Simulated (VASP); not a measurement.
# Pt3W (Pm-3m) in VASP: relaxation of cell and atoms with r2SCAN

Aim: the relaxation of cell and atoms of Pt3W with r2SCAN.

Program: VASP 6.6.1. These are calculated values, not measurements. Logs are shortened: lines on timing, memory, paths and dates and some standing lists are left out, and cuts for length are marked.

## 1. The cell of the first run

It takes space group Pm-3m (No. 221, cubic). Conventional cell: a = 3.941 Å, b = 3.941 Å, c = 3.941 Å, α = 90.00°, β = 90.00°, γ = 90.00°. Within 3.7 Å of Pt (site symmetry 4/mmm) lie 8 Pt at 2.79 Å and 4 W at 2.79 Å. Within 3.7 Å of W (site symmetry m-3m) lie 12 Pt at 2.79 Å.

## 2. Relaxation of cell and atoms, r2SCAN

Contents of POSCAR:

```
Pt3W
1.0
    3.9406051236      0.0000000000      0.0000000000
    0.0000000000      3.9406051236      0.0000000000
    0.0000000000      0.0000000000      3.9406051236
Pt W
3 1
Direct
    0.0000000000      0.5000000000      0.5000000000
    0.5000000000      0.0000000000      0.5000000000
    0.5000000000      0.5000000000      0.0000000000
    0.0000000000      0.0000000000      0.0000000000
```

Contents of INCAR.step1:

```
SYSTEM = Pt3W
PREC = Accurate ; ENCUT = 600
ISMEAR = 0 ; SIGMA = 0.1
LREAL = .False. ; LASPH = .True.
NELM = 100 ; GGA = PE
ALGO = Normal ; EDIFF = 1E-4
LWAVE = .True. ; LCHARG = .False.
```

Contents of INCAR.step2:

```
SYSTEM = Pt3W
PREC = Accurate ; ENCUT = 600
EDIFF = 1E-6 ; ISMEAR = 0
SIGMA = 0.1 ; LREAL = .False.
LASPH = .True. ; NELM = 100
ALGO = Normal ; ISIF = 3
LWAVE = .False. ; LCHARG = .False.
METAGGA = R2SCAN ; LMIXTAU = .True.
IBRION = 2 ; NSW = 100
EDIFFG = -0.01 ; ISTART = 1
```

Contents of KPOINTS:

```
regular mesh
0
Gamma
  12 12 12
  0 0 0
```

Potentials or basis: VASP PAW PBE potentials, release 64 (Pt, W_sv).

The run is started by

```console
$ cat potpaw_PBE.64/Pt/POTCAR potpaw_PBE.64/W_sv/POTCAR > POTCAR
$ cp INCAR.step1 INCAR
$ mpirun -np 1 vasp_std > vasp.out
$ cp INCAR.step2 INCAR
$ mpirun -np 1 vasp_std > vasp.out
```

OUTCAR:

```text
SYSTEM = Pt3W
   PREC = Accurate
   ENCUT = 600
   EDIFF = 1E-6
   ISMEAR = 0
   LREAL = .False.
   LASPH = .True.
   NELM = 100
   ISIF = 3
   METAGGA = R2SCAN
   IBRION = 2
   NSW = 100
   EDIFFG = -0.01
   ISTART = 1

 ion  position               nearest neighbor table
   1  0.000  0.500  0.500-   2 2.79   3 2.79   4 2.79   3 2.79   4 2.79   2 2.79   4 2.79   4 2.79
                             2 2.79   3 2.79   3 2.79   2 2.79
   2  0.500  0.000  0.500-   1 2.79   3 2.79   4 2.79   3 2.79   4 2.79   1 2.79   3 2.79   3 2.79
                             1 2.79   4 2.79   4 2.79   1 2.79
   3  0.500  0.500  0.000-   1 2.79   2 2.79   4 2.79   1 2.79   2 2.79   2 2.79   4 2.79   2 2.79
                             1 2.79   4 2.79   1 2.79   4 2.79
   4  0.000  0.000  0.000-   1 2.79   2 2.79   3 2.79   1 2.79   2 2.79   1 2.79   3 2.79   1 2.79
                             2 2.79   3 2.79   2 2.79   3 2.79

  LATTYP: Found a simple cubic cell.
 ALAT       =     3.9406051236

  Lattice vectors:

 A1 = (   3.9406051236,   0.0000000000,   0.0000000000)
 A2 = (   0.0000000000,   3.9406051236,   0.0000000000)
 A3 = (   0.0000000000,   0.0000000000,   3.9406051236)

Analysis of symmetry for initial positions (statically):
=====================================================================
 Subroutine PRICEL returns:
 Original cell was already a primitive cell.

 Routine SETGRP: Setting up the symmetry group for a
 simple cubic supercell.

 Subroutine GETGRP returns: Found 48 space group operations
 (whereof 48 operations were pure point group operations)
 out of a pool of 48 trial point group operations.

The static configuration has the point symmetry O_h .

Analysis of symmetry for dynamics (positions and initial velocities):
=====================================================================
 Subroutine PRICEL returns:
 Original cell was already a primitive cell.

 Routine SETGRP: Setting up the symmetry group for a
 simple cubic supercell.

 Subroutine GETGRP returns: Found 48 space group operations
 (whereof 48 operations were pure point group operations)
 out of a pool of 48 trial point group operations.

The dynamic configuration has the point symmetry O_h .

 Subroutine INISYM returns: Found 48 space group operations
 (whereof 48 operations are pure point group operations),
 and found     1 'primitive' translations

----------------------------------------------------------------------------------------

                                     Primitive cell

  volume of cell :      61.1912

  direct lattice vectors                    reciprocal lattice vectors
     3.940605124  0.000000000  0.000000000     0.253768132  0.000000000  0.000000000
     0.000000000  3.940605124  0.000000000     0.000000000  0.253768132  0.000000000
     0.000000000  0.000000000  3.940605124     0.000000000  0.000000000  0.253768132

  length of vectors
     3.940605124  3.940605124  3.940605124     0.253768132  0.253768132  0.253768132

  position of ions in fractional coordinates (direct lattice)
     0.000000000  0.500000000  0.500000000
     0.500000000  0.000000000  0.500000000
     0.500000000  0.500000000  0.000000000
     0.000000000  0.000000000  0.000000000

  ion indices of the primitive-cell ions
   primitive index   ion index
                 1           1
                 2           2
                 3           3
                 4           4

----------------------------------------------------------------------------------------

 KPOINTS: regular mesh

Automatic generation of k-mesh.
 Grid dimensions read from file:
 generate k-points for:   12   12   12

 Generating k-lattice:

  Cartesian coordinates                     Fractional coordinates (reciprocal lattice)
     0.021147344  0.000000000  0.000000000     0.083333333  0.000000000  0.000000000
     0.000000000  0.021147344  0.000000000     0.000000000  0.083333333  0.000000000
     0.000000000  0.000000000  0.021147344     0.000000000  0.000000000  0.083333333

  Length of vectors
     0.021147344  0.021147344  0.021147344

  Shift w.r.t. Gamma in fractional coordinates (k-lattice)
     0.000000000  0.000000000  0.000000000

 Subroutine IBZKPT returns following result:
 ===========================================

 Found     84 irreducible k-points:

 Following reciprocal coordinates:
            Coordinates               Weight
  0.000000  0.000000  0.000000      1.000000
  0.083333  0.000000  0.000000      6.000000
  0.166667  0.000000  0.000000      6.000000
  0.250000  0.000000  0.000000      6.000000
  0.333333  0.000000  0.000000      6.000000
  0.416667  0.000000  0.000000      6.000000
[... 16 lines left out ...]
  0.333333  0.333333  0.000000     12.000000
  0.416667  0.333333  0.000000     24.000000
 [... further k-points ...]
   k-points           NKPTS =     84   k-points in BZ     NKDIM =     84   number of bands    NBANDS=     26
   number of dos      NEDOS =    301   number of ions     NIONS =      4
   total plane-waves  NPLWV =  32768
   dimension x,y,z NGX =    32 NGY =   32 NGZ =   32
   dimension x,y,z NGXF=    64 NGYF=   64 NGZF=   64
   ions per type =               3   1
   NGX,Y,Z   is equivalent  to a cutoff of  13.50, 13.50, 13.50 a.u.
   NGXF,Y,Z  is equivalent  to a cutoff of  27.00, 27.00, 27.00 a.u.
 SYSTEM =  Pt3W
   PREC   = accura    normal or accurate (medium, high low for compatibility)
   ISTART =      1    job   : 0-new  1-cont  2-samecut
   ICHARG =      0    charge: 1-file 2-atom 10-const
   ISPIN  =      1    spin polarized calculation?
   LNONCOLLINEAR =      F non collinear calculations
   LSORBIT =      F    spin-orbit coupling
   LASPH  =      T    aspherical Exc in radial PAW
   ENCUT  =  600.0 eV  44.10 Ry    6.64 a.u.   7.87  7.87  7.87*2*pi/ulx,y,z
   NELM   =    100;   NELMIN=  2; NELMDL=  0     # of ELM steps
   EDIFF  = 0.1E-05   stopping-criterion for ELM
   LREAL  =      F    real-space projection
   EDIFFG = -.1E-01   stopping-criterion for IOM
   NSW    =    100    number of steps for IOM
   IBRION =      2    ionic relax: 0-MD 1-quasi-New 2-CG
   NFREE  =      1    steps in history (QN), initial steepest desc. (CG)
   ISIF   =      3    stress and relaxation
   ISYM   =      2    0-nonsym 1-usesym 2-fastsym
   POTIM  = 0.5000    time-step for ionic-motion
   TEBEG  =    0.0;   TEEND  =   0.0 temperature during run
   PSTRESS=    0.0 pullay stress
   NELECT =      44.0000    total number of electrons
   NUPDOWN=      -1.0000    fix difference up-down
   EMIN   =  10.00;   EMAX   =-10.00  energy-range for DOS
   EFERMI =   0.00;   METHOD = LEGACY
   ISMEAR =     0;   SIGMA  =   0.10  broadening in eV -4-tet -1-fermi 0-gaus
   EFERMI_NEDOS =   21; number of points for ismear=-14 and -15
   IALGO  =     38    algorithm
   IMIX   =      4    mixing-type and parameters
     AMIX     =   0.40;   BMIX     =  1.00
     AMIX_MAG =   1.60;   BMIX_MAG =  1.00
  volume/ion in A,a.u.               =      15.30       103.23
  Fermi-wavevector in a.u.,A,eV,Ry     =   1.466660  2.771586 29.267381  2.151092
  Thomas-Fermi vector in A             =   2.582371
   LORBIT       =      0    0 simple, 1 ext, 2 COOP (PROOUT), +10 PAW based schemes
   METAGGA = R2SCAN    functional components
   LHFCALC =     F    Hartree Fock is set to
   AEXX    =    0.0000 exact exchange contribution
   IVDW    =     0    specifies the selected vdW correction
   LEPSILON=     F    determine dielectric tensor
   LRPA    =     F    only Hartree local field effects (RPA)
 conjugate gradient relaxation of ions
 non-spin polarized calculation
 Gauss-broadening in eV      SIGMA  =   0.10
  energy-cutoff  :      600.00
  volume of cell :       61.19
 maximum number of plane-waves:      2064
 NGX is ok and might be reduce to    32
   NGX = 15   NGY = 15   NGZ = 15

--------------------------------------- Ionic step        1  -------------------------------------------

 number of electron      43.9999998 magnetization

 Free energy of the ion-electron system (eV)
  ---------------------------------------------------
  ext. energy  EPLUGINS =         0.00000000
  ---------------------------------------------------
  free energy    TOTEN  =      -205.90887138 eV

  energy without entropy =     -205.87877049  energy(sigma->0) =     -205.89382094

------------------------ aborting loop because EDIFF is reached ----------------------------------------

  FORCE on cell =-STRESS in cart. coord.  units (eV):
  Direction    XX          YY          ZZ          XY          YZ          ZX
  --------------------------------------------------------------------------------------
  -------------------------------------------------------------------------------------
  Total        0.4752377      0.4752377      0.4752377     -0.0000000      0.0000000      0.0000000
  in kB       12.4432193     12.4432193     12.4432193     -0.0000000      0.0000000      0.0000000
  external PRESSURE =      12.4432193 kB  Pullay stress =       0.0000000 kB

 VOLUME and BASIS-vectors are now :
 -----------------------------------------------------------------------------
  energy-cutoff  :      600.00
  volume of cell :       61.19
      direct lattice vectors                 reciprocal lattice vectors
     3.940605124  0.000000000  0.000000000     0.253768132  0.000000000  0.000000000
     0.000000000  3.940605124  0.000000000     0.000000000  0.253768132  0.000000000
     0.000000000  0.000000000  3.940605124     0.000000000  0.000000000  0.253768132
[... 39 lines left out ...]
 POSITION                                       TOTAL-FORCE (eV/Angst)
 -----------------------------------------------------------------------------------
     -0.00000      1.98160      1.98160         0.000000      0.000000      0.000000
      1.98160     -0.00000      1.98160        -0.000000      0.000000      0.000000
      1.98160      1.98160      0.00000        -0.000000      0.000000      0.000000
      0.00000      0.00000      0.00000        -0.000000      0.000000      0.000000
 -----------------------------------------------------------------------------------
    total drift:                                0.000000     -0.000000     -0.000000

  FREE ENERGIE OF THE ION-ELECTRON SYSTEM (eV)
  ---------------------------------------------------
  free  energy   TOTEN  =      -205.9001385570 eV

  energy  without entropy=     -205.8694567717  energy(sigma->0) =     -205.88479766

--------------------------------------- Ionic step        3  -------------------------------------------

 number of electron      43.9999998 magnetization

 Free energy of the ion-electron system (eV)
  ---------------------------------------------------
  ext. energy  EPLUGINS =         0.00000000
  ---------------------------------------------------
  free energy    TOTEN  =      -205.90981869 eV

  energy without entropy =     -205.87958256  energy(sigma->0) =     -205.89470063

 E-fermi :  11.7704     XC(G=0): -14.7221

 val. band max:       11.7692345161   @ k =   0.5000   0.2500   0.2500
 cond. band min:      11.7724200074   @ k =   0.5000   0.4167   0.0000
 fundamental gap:      0.0031854913
 Fermi energy:        11.7704433363

 k-point     1 :       0.0000    0.0000    0.0000
  band No.  band energies     occupation
      1     -65.2461      2.00000
      2     -28.7567      2.00000
      3     -28.7567      2.00000
      4     -28.7567      2.00000
      5       0.5856      2.00000
      6       3.8394      2.00000
[... 18 lines left out ...]
     25      13.2541      0.00000
     26      14.3940      0.00000
[... 644 lines left out ...]
      4     -28.7638      2.00000
      5       3.8764      2.00000
      6       5.0204      2.00000
[... 18 lines left out ...]
     25      12.2195      0.00000
     26      12.9753      0.00000

 [... further k-points ...]

------------------------ aborting loop because EDIFF is reached ----------------------------------------

  FORCE on cell =-STRESS in cart. coord.  units (eV):
  Direction    XX          YY          ZZ          XY          YZ          ZX
  --------------------------------------------------------------------------------------
  -------------------------------------------------------------------------------------
  Total        0.0087011      0.0087011      0.0087011      0.0000000      0.0000000     -0.0000000
  in kB        0.2268948      0.2268948      0.2268948      0.0000000      0.0000000     -0.0000000
  external PRESSURE =       0.2268948 kB  Pullay stress =       0.0000000 kB

 VOLUME and BASIS-vectors are now :
 -----------------------------------------------------------------------------
  energy-cutoff  :      600.00
  volume of cell :       61.44
      direct lattice vectors                 reciprocal lattice vectors
     3.945963687 -0.000000000  0.000000000     0.253423518  0.000000000 -0.000000000
    -0.000000000  3.945963687 -0.000000000     0.000000000  0.253423518 -0.000000000
     0.000000000  0.000000000  3.945963687    -0.000000000  0.000000000  0.253423518

 POSITION                                       TOTAL-FORCE (eV/Angst)
 -----------------------------------------------------------------------------------
     -0.00000      1.97298      1.97298         0.000000      0.000000      0.000000
      1.97298     -0.00000      1.97298        -0.000000      0.000000      0.000000
      1.97298      1.97298      0.00000        -0.000000      0.000000      0.000000
      0.00000      0.00000      0.00000        -0.000000      0.000000      0.000000
 -----------------------------------------------------------------------------------
    total drift:                                0.000000     -0.000000     -0.000000

  FREE ENERGIE OF THE ION-ELECTRON SYSTEM (eV)
  ---------------------------------------------------
  free  energy   TOTEN  =      -205.9098186905 eV

  energy  without entropy=     -205.8795825605  energy(sigma->0) =     -205.89470063

 reached required accuracy - stopping structural energy minimisation
```

It took 14 min on 1 thread of Oxide Virtual Turin-like, shared host; peak memory 0.28 GiB.

What came out:

```yaml
Free_energy: -205.9098 eV
Relaxed_volume: 15.36 Å³/atom
Relaxed_cell: a = 3.946 Å, b = 3.946 Å, c = 3.946 Å, α = 90.00°, β = 90.00°, γ = 90.00°
Space_group_after_relaxing_to_0.1_Å: Pm-3m (No. 221)
Energy_gained_by_relaxing: 0.2 meV/atom
Ionic_steps: 3
Pressure_after_relaxing: 0.0 GPa
Band_gap_on_the_k_mesh: zero (bands 22 and 23 overlap by 2.14 eV)
```

Step by step:
| step | energy change (eV) | largest force (eV/Å) | pressure (GPa) | volume (Å³) |
| --- | --- | --- | --- | --- |
| 1 | 0.0000 | 0.0000 | 1.24 | 61.19 |
| 2 | 0.0087 | 0.0000 | -3.76 | 62.25 |
| 3 | -0.0009 | 0.0000 | 0.02 | 61.44 |

Final structure:
```
Pt W
1.0
     3.94596    0.00000    0.00000
     0.00000    3.94596    0.00000
     0.00000    0.00000    3.94596
Pt W
3 1
Direct
  0.00000 0.50000 0.50000
  0.50000 0.00000 0.50000
  0.50000 0.50000 0.00000
  0.00000 0.00000 0.00000
```

Levels at points of the mesh, in eV from the Fermi level:
```tsv
k point	band 19	band 20	band 21	band 22	band 23	band 24	band 25	band 26
(0.00, 0.00, 0.00)	-0.34	-0.34	1.30	1.30	1.30	1.48	1.48	2.62
(0.50, 0.00, 0.00)	-3.07	-1.80	-0.96	-0.96	-0.34	-0.10	0.54	2.52
(0.50, 0.50, 0.00)	-3.50	-2.80	-2.58	-0.33	-0.33	-0.03	1.12	1.12
(0.50, 0.50, 0.50)	-1.00	-1.00	-0.85	-0.85	-0.85	1.05	1.05	1.05
```

Caveat: the PAW data sets were made with another functional, which shifts forces and pressure a little; spin-orbit coupling is left out, which moves the levels of the heavy elements.
